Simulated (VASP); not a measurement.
# TiFe (Pm-3m) in VASP: relaxation of cell and atoms with PBEsol

Aim: the relaxation of cell and atoms of TiFe with PBEsol.

Program: VASP 6.6.1. These are calculated values, not measurements. Logs are shortened: lines on timing, memory, paths and dates and some standing lists are left out, and cuts for length are marked.

### 1 The cell of the first run

The structure is cubic, space group Pm-3m (No. 221). The conventional cell has a = 2.970 Å, b = 2.970 Å, c = 2.970 Å, α = 90.00°, β = 90.00°, γ = 90.00°. Fe (site symmetry m-3m) has 8 Ti at 2.57 Å and 6 Fe at 2.97 Å within 3.4 Å. Within 3.4 Å of Ti (site symmetry m-3m) lie 8 Fe at 2.57 Å and 6 Ti at 2.97 Å.

### 2 Relaxation of cell and atoms, PBEsol

Input file INCAR:

```
PREC = Accurate
ENCUT = 600
EDIFF = 1E-7
ISMEAR = 0
SIGMA = 0.1
LREAL = False
LASPH = True
NELM = 80
ALGO = Fast
ISIF = 3
LWAVE = False
LCHARG = False
GGA = PS
IBRION = 2
NSW = 80
EDIFFG = -0.003
```

Input file KPOINTS:

```
regular mesh
0
Gamma
  18 18 18
```

Input file POSCAR:

```
TiFe
1.0
    2.9700000000      0.0000000000      0.0000000000
    0.0000000000      2.9700000000      0.0000000000
    0.0000000000      0.0000000000      2.9700000000
Fe Ti
1 1
Direct
    0.0000000000      0.0000000000      0.0000000000
    0.5000000000      0.5000000000      0.5000000000
```

Potentials or basis: VASP PAW PBE potentials, release 64 (Fe, Ti_sv).

Command:

```bash
$ cat potpaw_PBE.64/Fe/POTCAR potpaw_PBE.64/Ti_sv/POTCAR > POTCAR
$ mpirun -np 1 vasp_std > vasp.out
```

OUTCAR:

```text
PREC = Accurate
   ENCUT = 600
   EDIFF = 1E-7
   ISMEAR = 0
   LREAL = False
   LASPH = True
   NELM = 80
   ISIF = 3
   GGA = PS
   IBRION = 2
   NSW = 80
   EDIFFG = -0.003

 ion  position               nearest neighbor table
   1  0.000  0.000  0.000-   2 2.57   2 2.57   2 2.57   2 2.57   2 2.57   2 2.57   2 2.57   2 2.57

   2  0.500  0.500  0.500-   1 2.57   1 2.57   1 2.57   1 2.57   1 2.57   1 2.57   1 2.57   1 2.57

  LATTYP: Found a simple cubic cell.
 ALAT       =     2.9700000000

  Lattice vectors:

 A1 = (   2.9700000000,   0.0000000000,   0.0000000000)
 A2 = (   0.0000000000,   2.9700000000,   0.0000000000)
 A3 = (   0.0000000000,   0.0000000000,   2.9700000000)

Analysis of symmetry for initial positions (statically):
=====================================================================
 Subroutine PRICEL returns:
 Original cell was already a primitive cell.

 Routine SETGRP: Setting up the symmetry group for a
 simple cubic supercell.

 Subroutine GETGRP returns: Found 48 space group operations
 (whereof 48 operations were pure point group operations)
 out of a pool of 48 trial point group operations.

The static configuration has the point symmetry O_h .

Analysis of symmetry for dynamics (positions and initial velocities):
=====================================================================
 Subroutine PRICEL returns:
 Original cell was already a primitive cell.

 Routine SETGRP: Setting up the symmetry group for a
 simple cubic supercell.

 Subroutine GETGRP returns: Found 48 space group operations
 (whereof 48 operations were pure point group operations)
 out of a pool of 48 trial point group operations.

The dynamic configuration has the point symmetry O_h .

 Subroutine INISYM returns: Found 48 space group operations
 (whereof 48 operations are pure point group operations),
 and found     1 'primitive' translations

----------------------------------------------------------------------------------------

                                     Primitive cell

  volume of cell :      26.1981

  direct lattice vectors                    reciprocal lattice vectors
     2.970000000  0.000000000  0.000000000     0.336700337  0.000000000  0.000000000
     0.000000000  2.970000000  0.000000000     0.000000000  0.336700337  0.000000000
     0.000000000  0.000000000  2.970000000     0.000000000  0.000000000  0.336700337

  length of vectors
     2.970000000  2.970000000  2.970000000     0.336700337  0.336700337  0.336700337

  position of ions in fractional coordinates (direct lattice)
     0.000000000  0.000000000  0.000000000
     0.500000000  0.500000000  0.500000000

  ion indices of the primitive-cell ions
   primitive index   ion index
                 1           1
                 2           2

----------------------------------------------------------------------------------------

 KPOINTS: regular mesh

Automatic generation of k-mesh.
 Grid dimensions read from file:
 generate k-points for:   18   18   18

 Generating k-lattice:

  Cartesian coordinates                     Fractional coordinates (reciprocal lattice)
     0.018705574  0.000000000  0.000000000     0.055555556  0.000000000  0.000000000
     0.000000000  0.018705574  0.000000000     0.000000000  0.055555556  0.000000000
     0.000000000  0.000000000  0.018705574     0.000000000  0.000000000  0.055555556

  Length of vectors
     0.018705574  0.018705574  0.018705574

  Shift w.r.t. Gamma in fractional coordinates (k-lattice)
     0.000000000  0.000000000  0.000000000

 Subroutine IBZKPT returns following result:
 ===========================================

 Found    220 irreducible k-points:

 Following reciprocal coordinates:
            Coordinates               Weight
  0.000000  0.000000  0.000000      1.000000
  0.055556  0.000000  0.000000      6.000000
  0.111111  0.000000  0.000000      6.000000
  0.166667  0.000000  0.000000      6.000000
  0.222222  0.000000  0.000000      6.000000
  0.277778  0.000000  0.000000      6.000000
[... 16 lines left out ...]
  0.277778  0.111111  0.000000     24.000000
  0.333333  0.111111  0.000000     24.000000
 [... further k-points ...]
   k-points           NKPTS =    220   k-points in BZ     NKDIM =    220   number of bands    NBANDS=     14
   number of dos      NEDOS =    301   number of ions     NIONS =      2
   total plane-waves  NPLWV =  13824
   dimension x,y,z NGX =    24 NGY =   24 NGZ =   24
   dimension x,y,z NGXF=    48 NGYF=   48 NGZF=   48
   ions per type =               1   1
   NGX,Y,Z   is equivalent  to a cutoff of  13.43, 13.43, 13.43 a.u.
   NGXF,Y,Z  is equivalent  to a cutoff of  26.87, 26.87, 26.87 a.u.
 SYSTEM =  unknown system
   PREC   = accura    normal or accurate (medium, high low for compatibility)
   ISTART =      0    job   : 0-new  1-cont  2-samecut
   ICHARG =      2    charge: 1-file 2-atom 10-const
   ISPIN  =      1    spin polarized calculation?
   LNONCOLLINEAR =      F non collinear calculations
   LSORBIT =      F    spin-orbit coupling
   LASPH  =      T    aspherical Exc in radial PAW
   ENCUT  =  600.0 eV  44.10 Ry    6.64 a.u.   5.93  5.93  5.93*2*pi/ulx,y,z
   NELM   =     80;   NELMIN=  2; NELMDL= -5     # of ELM steps
   EDIFF  = 0.1E-06   stopping-criterion for ELM
   LREAL  =      F    real-space projection
   EDIFFG = -.3E-02   stopping-criterion for IOM
   NSW    =     80    number of steps for IOM
   IBRION =      2    ionic relax: 0-MD 1-quasi-New 2-CG
   NFREE  =      1    steps in history (QN), initial steepest desc. (CG)
   ISIF   =      3    stress and relaxation
   ISYM   =      2    0-nonsym 1-usesym 2-fastsym
   POTIM  = 0.5000    time-step for ionic-motion
   TEBEG  =    0.0;   TEEND  =   0.0 temperature during run
   PSTRESS=    0.0 pullay stress
   NELECT =      20.0000    total number of electrons
   NUPDOWN=      -1.0000    fix difference up-down
   EMIN   =  10.00;   EMAX   =-10.00  energy-range for DOS
   EFERMI =   0.00;   METHOD = LEGACY
   ISMEAR =     0;   SIGMA  =   0.10  broadening in eV -4-tet -1-fermi 0-gaus
   EFERMI_NEDOS =   21; number of points for ismear=-14 and -15
   IALGO  =     68    algorithm
   IMIX   =      4    mixing-type and parameters
     AMIX     =   0.40;   BMIX     =  1.00
     AMIX_MAG =   1.60;   BMIX_MAG =  1.00
  volume/ion in A,a.u.               =      13.10        88.40
  Fermi-wavevector in a.u.,A,eV,Ry     =   1.496219  2.827443 30.458955  2.238670
  Thomas-Fermi vector in A             =   2.608263
   LORBIT       =      0    0 simple, 1 ext, 2 COOP (PROOUT), +10 PAW based schemes
   GGA     = PS    functional components
   LHFCALC =     F    Hartree Fock is set to
   AEXX    =    0.0000 exact exchange contribution
   IVDW    =     0    specifies the selected vdW correction
   LEPSILON=     F    determine dielectric tensor
   LRPA    =     F    only Hartree local field effects (RPA)
 conjugate gradient relaxation of ions
 non-spin polarized calculation
 RMM-DIIS sequential band-by-band and
 Gauss-broadening in eV      SIGMA  =   0.10
  energy-cutoff  :      600.00
  volume of cell :       26.20
 maximum number of plane-waves:       912
 NGX is ok and might be reduce to    24
   NGX = 11   NGY = 11   NGZ = 11

--------------------------------------- Ionic step        1  -------------------------------------------

 number of electron      20.0000000 magnetization

 Free energy of the ion-electron system (eV)
  ---------------------------------------------------
  ext. energy  EPLUGINS =         0.00000000
  ---------------------------------------------------
  free energy    TOTEN  =       -18.17174491 eV

  energy without entropy =      -18.16901719  energy(sigma->0) =      -18.17038105

------------------------ aborting loop EDIFF was not reached (unconverged)  ----------------------------

  FORCE on cell =-STRESS in cart. coord.  units (eV):
  Direction    XX          YY          ZZ          XY          YZ          ZX
  --------------------------------------------------------------------------------------
  -------------------------------------------------------------------------------------
  Total       -1.7402442     -1.7402442     -1.7402442     -0.0000000     -0.0000000     -0.0000000
  in kB     -106.4269072   -106.4269072   -106.4269072     -0.0000000     -0.0000000     -0.0000000
  external PRESSURE =    -106.4269072 kB  Pullay stress =       0.0000000 kB
[... 93 lines left out ...]
  energy  without entropy=      -18.2197987752  energy(sigma->0) =      -18.22118490

--------------------------------------- Ionic step        4  -------------------------------------------

 number of electron      20.0000002 magnetization

 Free energy of the ion-electron system (eV)
  ---------------------------------------------------
  ext. energy  EPLUGINS =         0.00000000
  ---------------------------------------------------
  free energy    TOTEN  =       -18.22258962 eV

  energy without entropy =      -18.21981860  energy(sigma->0) =      -18.22120411

 E-fermi :   8.7645     XC(G=0): -13.1318

 val. band max:        8.7387843134   @ k =   0.4444   0.3889   0.0000
 cond. band min:       8.7723930817   @ k =   0.4444   0.1111   0.0556
 fundamental gap:      0.0336087683
 Fermi energy:         8.7644861952

 k-point     1 :       0.0000    0.0000    0.0000
  band No.  band energies     occupation
      1     -47.7973      2.00000
      2     -23.9656      2.00000
      3     -23.9656      2.00000
      4     -23.9656      2.00000
      5       1.1713      2.00000
      6       4.8128      2.00000
      7       4.8128      2.00000
      8       7.7388      2.00000
      9       7.7388      2.00000
     10       7.7388      2.00000
     11      10.1068      0.00000
     12      10.1068      0.00000
     13      12.1550      0.00000
     14      12.1550      0.00000
[... 375 lines left out ...]
 k-point    24 :       0.3333    0.1111    0.0000
  band No.  band energies     occupation
      1     -47.7585      2.00000
      2     -24.2586      2.00000
      3     -23.9896      2.00000
      4     -23.9420      2.00000
      5       3.4735      2.00000
      6       5.6371      2.00000
      7       5.9525      2.00000
      8       7.4507      2.00000
      9       7.5244      2.00000
     10       8.0718      2.00000
     11       9.0999      0.00000
     12       9.8455      0.00000
     13      10.3420      0.00000
     14      10.4296      0.00000

 [... further k-points ...]
[... 5 lines left out ...]
  --------------------------------------------------------------------------------------
  -------------------------------------------------------------------------------------
  Total       -0.0025761     -0.0025761     -0.0025761      0.0000000      0.0000000      0.0000000
  in kB       -0.1668599     -0.1668599     -0.1668599      0.0000000      0.0000000      0.0000000
  external PRESSURE =      -0.1668599 kB  Pullay stress =       0.0000000 kB

 VOLUME and BASIS-vectors are now :
 -----------------------------------------------------------------------------
  energy-cutoff  :      600.00
  volume of cell :       24.74
      direct lattice vectors                 reciprocal lattice vectors
     2.913687420 -0.000000000 -0.000000000     0.343207714  0.000000000 -0.000000000
    -0.000000000  2.913687420 -0.000000000     0.000000000  0.343207714  0.000000000
     0.000000000 -0.000000000  2.913687420     0.000000000  0.000000000  0.343207714
[... 8 lines left out ...]
  FREE ENERGIE OF THE ION-ELECTRON SYSTEM (eV)
  ---------------------------------------------------
  free  energy   TOTEN  =       -18.2225896158 eV

  energy  without entropy=      -18.2198185965  energy(sigma->0) =      -18.22120411

 reached required accuracy - stopping structural energy minimisation
```

It took 18 min on 1 thread of Intel Xeon 8259CL, shared host; peak memory 0.27 GiB.

Results:

| Property | Result |
| --- | --- |
| Free energy | -18.2226 eV |
| Relaxed volume | 12.37 Å³/atom |
| Relaxed cell | a = 2.914 Å, b = 2.914 Å, c = 2.914 Å, α = 90.00°, β = 90.00°, γ = 90.00° |
| Space group after relaxing (to 0.1 Å) | Pm-3m (No. 221) |
| Energy gained by relaxing | 25.4 meV/atom |
| Ionic steps | 4 |
| Pressure after relaxing | 0.0 GPa |
| Band gap on the k mesh | zero (bands 10 and 11 overlap by 1.01 eV) |

The path:
| step | energy change (eV) | largest force (eV/Å) | pressure (GPa) | volume (Å³) |
| --- | --- | --- | --- | --- |
| 1 | 0.0000 | 0.0000 | -10.64 | 26.20 |
| 2 | 0.0359 | 0.0000 | 17.33 | 23.04 |
| 3 | -0.0508 | 0.0000 | -0.19 | 24.76 |
| 4 | -0.0508 | 0.0000 | -0.02 | 24.74 |

Final structure:
```
Fe Ti
1.0
     2.91369    0.00000    0.00000
     0.00000    2.91369    0.00000
     0.00000    0.00000    2.91369
Fe Ti
1 1
Direct
  0.00000 0.00000 0.00000
  0.50000 0.50000 0.50000
```

Levels at points of the mesh, in eV from the Fermi level:
```csv
k point,band 8,band 9,band 10,band 11,band 12,band 13
"(0.00, 0.00, 0.00)",-1.03,-1.03,-1.03,1.34,1.34,3.39
"(0.50, 0.00, 0.00)",-1.08,-1.08,-0.71,-0.44,0.95,0.95
"(0.50, 0.50, 0.00)",-2.24,0.05,0.52,1.16,1.16,1.83
"(0.50, 0.50, 0.50)",-1.98,-1.98,-1.98,0.09,0.09,3.71
```

Caveat: the PAW data sets were made with another functional, which shifts forces and pressure a little; the run has no spin polarisation.
